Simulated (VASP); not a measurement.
# LuNb (Pm-3m) in VASP: notebook

Runs on LuNb. Level: PBEsol. Tasks: relaxation of cell and atoms.

Everything below comes from runs of VASP 6.6.1. Logs are shortened: lines on timing, memory, paths and dates and some standing lists are left out, and cuts for length are marked.

## (1) The cell of the first run

Symmetry: Pm-3m, No. 221, cubic system. The conventional cell has a = 3.483 Å, b = 3.483 Å, c = 3.483 Å, α = 90.00°, β = 90.00°, γ = 90.00°. Lu (site symmetry m-3m) has 8 Nb at 3.02 Å and 6 Lu at 3.48 Å within 4.0 Å. Within 4.0 Å of Nb (site symmetry m-3m) lie 8 Lu at 3.02 Å and 6 Nb at 3.48 Å.

## (2) Relaxation of cell and atoms, PBEsol

Contents of INCAR:

```
SYSTEM = LuNb
PREC     = Accurate       ! precision mode
ENCUT    = 600            ! plane-wave cutoff, eV
EDIFF    = 1E-6           ! SCF threshold, eV
ISMEAR   = -1             ! smearing method
SIGMA    = 0.05           ! smearing width, eV
LREAL    = .False.        ! projectors in reciprocal space
LASPH    = .True.         ! aspherical terms in the spheres
NELM     = 60             ! most SCF steps
ALGO     = Normal         ! electronic algorithm
ISIF     = 3              ! what is computed and relaxed
LWAVE    = .False.        ! write WAVECAR
LCHARG   = .False.        ! write CHGCAR
GGA      = PS             ! functional
IBRION   = 2              ! ionic algorithm
NSW      = 80             ! ionic steps
EDIFFG   = -0.03          ! ionic threshold
```

Contents of KPOINTS:

```
regular mesh
0
Gamma
  7 7 7
  0 0 0
```

Contents of POSCAR:

```
LuNb
1.0
    3.4825754902      0.0000000000      0.0000000000
    0.0000000000      3.4825754902      0.0000000000
    0.0000000000      0.0000000000      3.4825754902
Lu Nb
1 1
Direct
    0.0000000000      0.0000000000      0.0000000000
    0.5000000000      0.5000000000      0.5000000000
```

Potentials or basis: VASP PAW PBE potentials, release 64 (Lu, Nb_sv).

Command:

```sh
cat potpaw_PBE.64/Lu/POTCAR potpaw_PBE.64/Nb_sv/POTCAR > POTCAR
mpirun -np 1 vasp_std > vasp.out
```

OUTCAR:

```text
SYSTEM = LuNb
   PREC = Accurate
   ENCUT = 600
   EDIFF = 1E-6
   ISMEAR = -1
   LREAL = .False.
   LASPH = .True.
   NELM = 60
   ISIF = 3
   GGA = PS
   IBRION = 2
   NSW = 80
   EDIFFG = -0.03

 ion  position               nearest neighbor table
   1  0.000  0.000  0.000-   2 3.02   2 3.02   2 3.02   2 3.02   2 3.02   2 3.02   2 3.02   2 3.02

   2  0.500  0.500  0.500-   1 3.02   1 3.02   1 3.02   1 3.02   1 3.02   1 3.02   1 3.02   1 3.02

  LATTYP: Found a simple cubic cell.
 ALAT       =     3.4825754902

  Lattice vectors:

 A1 = (   3.4825754902,   0.0000000000,   0.0000000000)
 A2 = (   0.0000000000,   3.4825754902,   0.0000000000)
 A3 = (   0.0000000000,   0.0000000000,   3.4825754902)

Analysis of symmetry for initial positions (statically):
=====================================================================
 Subroutine PRICEL returns:
 Original cell was already a primitive cell.

 Routine SETGRP: Setting up the symmetry group for a
 simple cubic supercell.

 Subroutine GETGRP returns: Found 48 space group operations
 (whereof 48 operations were pure point group operations)
 out of a pool of 48 trial point group operations.

The static configuration has the point symmetry O_h .

Analysis of symmetry for dynamics (positions and initial velocities):
=====================================================================
 Subroutine PRICEL returns:
 Original cell was already a primitive cell.

 Routine SETGRP: Setting up the symmetry group for a
 simple cubic supercell.

 Subroutine GETGRP returns: Found 48 space group operations
 (whereof 48 operations were pure point group operations)
 out of a pool of 48 trial point group operations.

The dynamic configuration has the point symmetry O_h .

 Subroutine INISYM returns: Found 48 space group operations
 (whereof 48 operations are pure point group operations),
 and found     1 'primitive' translations

----------------------------------------------------------------------------------------

                                     Primitive cell

  volume of cell :      42.2378
[... 74 lines left out ...]
 SYSTEM =  LuNb
   PREC   = accura    normal or accurate (medium, high low for compatibility)
   ISTART =      0    job   : 0-new  1-cont  2-samecut
   ICHARG =      2    charge: 1-file 2-atom 10-const
   ISPIN  =      1    spin polarized calculation?
   LNONCOLLINEAR =      F non collinear calculations
   LSORBIT =      F    spin-orbit coupling
   LASPH  =      T    aspherical Exc in radial PAW
   ENCUT  =  600.0 eV  44.10 Ry    6.64 a.u.   6.96  6.96  6.96*2*pi/ulx,y,z
   NELM   =     60;   NELMIN=  2; NELMDL= -5     # of ELM steps
   EDIFF  = 0.1E-05   stopping-criterion for ELM
   LREAL  =      F    real-space projection
   EDIFFG = -.3E-01   stopping-criterion for IOM
   NSW    =     80    number of steps for IOM
   IBRION =      2    ionic relax: 0-MD 1-quasi-New 2-CG
   NFREE  =      1    steps in history (QN), initial steepest desc. (CG)
   ISIF   =      3    stress and relaxation
   ISYM   =      2    0-nonsym 1-usesym 2-fastsym
   POTIM  = 0.5000    time-step for ionic-motion
   TEBEG  =    0.0;   TEEND  =   0.0 temperature during run
   PSTRESS=    0.0 pullay stress
   NELECT =      38.0000    total number of electrons
   NUPDOWN=      -1.0000    fix difference up-down
   EMIN   =  10.00;   EMAX   =-10.00  energy-range for DOS
   EFERMI =   0.00;   METHOD = LEGACY
   ISMEAR =    -1;   SIGMA  =   0.05  broadening in eV -4-tet -1-fermi 0-gaus
   EFERMI_NEDOS =   21; number of points for ismear=-14 and -15
   IALGO  =     38    algorithm
   IMIX   =      4    mixing-type and parameters
     AMIX     =   0.40;   BMIX     =  1.00
     AMIX_MAG =   1.60;   BMIX_MAG =  1.00
  volume/ion in A,a.u.               =      21.12       142.52
  Fermi-wavevector in a.u.,A,eV,Ry     =   1.580407  2.986535 33.983066  2.497685
  Thomas-Fermi vector in A             =   2.680639
   LORBIT       =      0    0 simple, 1 ext, 2 COOP (PROOUT), +10 PAW based schemes
   GGA     = PS    functional components
   LHFCALC =     F    Hartree Fock is set to
   AEXX    =    0.0000 exact exchange contribution
   IVDW    =     0    specifies the selected vdW correction
   LEPSILON=     F    determine dielectric tensor
   LRPA    =     F    only Hartree local field effects (RPA)
 conjugate gradient relaxation of ions
 non-spin polarized calculation
  energy-cutoff  :      600.00
  volume of cell :       42.24
 maximum number of plane-waves:      1422
 NGX is ok and might be reduce to    28
   NGX = 13   NGY = 13   NGZ = 13

 number of electron      37.9999990 magnetization

 Free energy of the ion-electron system (eV)
  ---------------------------------------------------
  ext. energy  EPLUGINS =         0.00000000
  ---------------------------------------------------
  free energy    TOTEN  =       -14.94732926 eV

  energy without entropy =      -14.91383066  energy(sigma->0) =      -14.93057996

 E-fermi :   6.1727     XC(G=0): -12.1276

 val. band max:        6.1686836781   @ k =   0.4286   0.4286   0.4286
 cond. band min:       6.2301044109   @ k =   0.4286   0.2857   0.0000
 fundamental gap:      0.0614207328
 Fermi energy:         6.1727135256

 k-point     1 :       0.0000    0.0000    0.0000
  band No.  band energies     occupation
      1     -48.9764      2.00000
      2     -48.1658      2.00000
      3     -24.2499      2.00000
      4     -24.2499      2.00000
      5     -24.2499      2.00000
      6     -19.5419      2.00000
[... 509 lines left out ...]
     22       9.5412      0.00000
     23       9.5412      0.00000

------------------------ aborting loop because EDIFF is reached ----------------------------------------

  FORCE on cell =-STRESS in cart. coord.  units (eV):
  Direction    XX          YY          ZZ          XY          YZ          ZX
  --------------------------------------------------------------------------------------
  -------------------------------------------------------------------------------------
  Total        0.0164369      0.0164369      0.0164369      0.0000000     -0.0000000      0.0000000
  in kB        0.6234882      0.6234882      0.6234882      0.0000000     -0.0000000      0.0000000
  external PRESSURE =       0.6234882 kB  Pullay stress =       0.0000000 kB

 VOLUME and BASIS-vectors are now :
 -----------------------------------------------------------------------------
  energy-cutoff  :      600.00
  volume of cell :       42.24
      direct lattice vectors                 reciprocal lattice vectors
     3.482575490  0.000000000  0.000000000     0.287143811  0.000000000  0.000000000
     0.000000000  3.482575490  0.000000000     0.000000000  0.287143811  0.000000000
     0.000000000  0.000000000  3.482575490     0.000000000  0.000000000  0.287143811

 POSITION                                       TOTAL-FORCE (eV/Angst)
 -----------------------------------------------------------------------------------
      0.00000      0.00000      0.00000         0.000000      0.000000      0.000000
      1.74129      1.74129      1.74129         0.000000      0.000000      0.000000
 -----------------------------------------------------------------------------------
    total drift:                               -0.000000      0.000000      0.000000

  FREE ENERGIE OF THE ION-ELECTRON SYSTEM (eV)
  ---------------------------------------------------
  free  energy   TOTEN  =       -14.9473292573 eV

  energy  without entropy=      -14.9138306647  energy(sigma->0) =      -14.93057996

 reached required accuracy - stopping structural energy minimisation
```

OSZICAR:

```text
N       E                     dE             d eps       ncg     rms          rms(c)
DAV:   1     0.276078592007E+03    0.27608E+03   -0.19278E+04  1219   0.583E+03
DAV:   2     0.148944624743E+02   -0.26118E+03   -0.25683E+03  1004   0.681E+02
DAV:   3    -0.141676370768E+02   -0.29062E+02   -0.28359E+02  1567   0.152E+02
DAV:   4    -0.158304011590E+02   -0.16628E+01   -0.16331E+01  1346   0.278E+01
DAV:   5    -0.159120604212E+02   -0.81659E-01   -0.81616E-01  1555   0.557E+00    0.726E+00
DAV:   6    -0.150036610496E+02    0.90840E+00   -0.70753E+00  1329   0.155E+01    0.244E+00
DAV:   7    -0.149503897136E+02    0.53271E-01   -0.52770E-01  1466   0.119E+01    0.163E+00
DAV:   8    -0.149461941649E+02    0.41955E-02   -0.80945E-02  1457   0.277E+00    0.572E-01
DAV:   9    -0.149469908814E+02   -0.79672E-03   -0.14004E-02  1541   0.981E-01    0.224E-01
DAV:  10    -0.149473616324E+02   -0.37075E-03   -0.20469E-03  1332   0.365E-01    0.467E-02
DAV:  11    -0.149473275014E+02    0.34131E-04   -0.44539E-04  1297   0.172E-01    0.208E-02
DAV:  12    -0.149473296023E+02   -0.21009E-05   -0.35175E-05  1309   0.468E-02    0.454E-03
DAV:  13    -0.149473292573E+02    0.34501E-06   -0.18132E-06   874   0.110E-02
   1 F= -.14947329E+02 E0= -.14930580E+02  d E =-.149473E+02
```

Run time: 18 s. Hardware: 1 thread of Intel Xeon Platinum 8488C (Sapphire Rapids), shared host; peak memory 0.18 GiB.

What came out:

```yaml
Free_energy: -14.9473 eV
Pressure_after_relaxing: 0.1 GPa
Band_gap_on_the_k_mesh: zero (bands 19 and 20 overlap by 1.54 eV)
```

Final structure:
```xyz
2
Lattice="3.4826 0.0000 0.0000 0.0000 3.4826 0.0000 0.0000 0.0000 3.4826" Properties=species:S:1:pos:R:3 pbc="T T T"
Lu    0.0000    0.0000    0.0000
Nb    1.7413    1.7413    1.7413
```

Levels at points of the mesh, in eV from the Fermi level:
| k point | band 16 | band 17 | band 18 | band 19 | band 20 | band 21 | band 22 | band 23 |
| --- | --- | --- | --- | --- | --- | --- | --- | --- |
| (0.00, 0.00, 0.00) | -4.04 | -2.74 | -2.74 | 1.04 | 1.04 | 1.04 | 4.39 | 4.39 |

Caveat: the relaxation stopped at its first step, so nothing moved; the PAW data sets were made with another functional, which shifts forces and pressure a little; spin-orbit coupling is left out, which moves the levels of the heavy elements.

## (3) Relaxation of cell and atoms, PBEsol

This run uses another cell than the first one, of 23.52 Å³/atom.

Contents of INCAR:

```
SYSTEM = LuNb
PREC = Accurate ; ENCUT = 600
EDIFF = 1E-6 ; ISMEAR = -1
SIGMA = 0.05 ; LREAL = .False.
LASPH = .True. ; NELM = 80
ALGO = Normal ; ISIF = 3
LWAVE = .False. ; LCHARG = .False.
GGA = PS ; IBRION = 2
NSW = 80 ; EDIFFG = -0.03
```

Contents of KPOINTS:

```
Automatic mesh
0
Gamma
  6 6 6
  0 0 0
```

Contents of POSCAR:

```
LuNb
1.0
    3.6100000000      0.0000000000      0.0000000000
    0.0000000000      3.6100000000      0.0000000000
    0.0000000000      0.0000000000      3.6100000000
Lu Nb
1 1
Direct
    0.0000000000      0.0000000000      0.0000000000
    0.5000000000      0.5000000000      0.5000000000
```

Potentials or basis: VASP PAW PBE potentials, release 64 (Lu, Nb_sv).

Command:

```sh
cat potpaw_PBE.64/Lu/POTCAR potpaw_PBE.64/Nb_sv/POTCAR > POTCAR
mpirun -np 1 vasp_std > vasp.out
```

Wall time 1.9 min (1 thread of Intel Xeon Platinum 8488C (Sapphire Rapids), shared host); peak memory 0.2 GiB.

Results (log left out):

| Property | Result |
| --- | --- |
| Free energy | -14.9326 eV |
| Relaxed volume | 21.13 Å³/atom |
| Relaxed cell | a = 3.483 Å, b = 3.483 Å, c = 3.483 Å, α = 90.00°, β = 90.00°, γ = 90.00° |
| Space group after relaxing (to 0.1 Å) | Pm-3m (No. 221) |
| Energy gained by relaxing | 65.3 meV/atom |
| Ionic steps | 4 |
| Pressure after relaxing | 0.2 GPa |
| Band gap on the k mesh | zero (bands 19 and 20 overlap by 1.43 eV) |

The path:
| step | energy change (eV) | largest force (eV/Å) | pressure (GPa) | volume (Å³) |
| --- | --- | --- | --- | --- |
| 1 | 0.0000 | 0.0000 | -8.11 | 47.05 |
| 2 | -0.0614 | 0.0000 | 7.96 | 39.39 |
| 3 | -0.1306 | 0.0000 | -0.27 | 42.37 |
| 4 | -0.1305 | 0.0000 | 0.20 | 42.26 |

Final structure:
```
Lu Nb
1.0
     3.48325    0.00000    0.00000
     0.00000    3.48325    0.00000
     0.00000    0.00000    3.48325
Lu Nb
1 1
Direct
  0.00000 0.00000 0.00000
  0.50000 0.50000 0.50000
```

Levels at points of the mesh, in eV from the Fermi level:
| k point | band 17 | band 18 | band 19 | band 20 | band 21 | band 22 |
| --- | --- | --- | --- | --- | --- | --- |
| (0.00, 0.00, 0.00) | -2.76 | -2.76 | 1.00 | 1.00 | 1.00 | 4.38 |
| (0.50, 0.00, 0.00) | -2.47 | -0.89 | 0.77 | 0.77 | 0.84 | 1.99 |
| (0.50, 0.50, 0.00) | -2.98 | -0.76 | -0.76 | 1.88 | 1.88 | 3.09 |
| (0.50, 0.50, 0.50) | -0.93 | -0.93 | 0.02 | 0.02 | 0.02 | 3.19 |

Caveat: the PAW data sets were made with another functional, which shifts forces and pressure a little; spin-orbit coupling is left out, which moves the levels of the heavy elements.
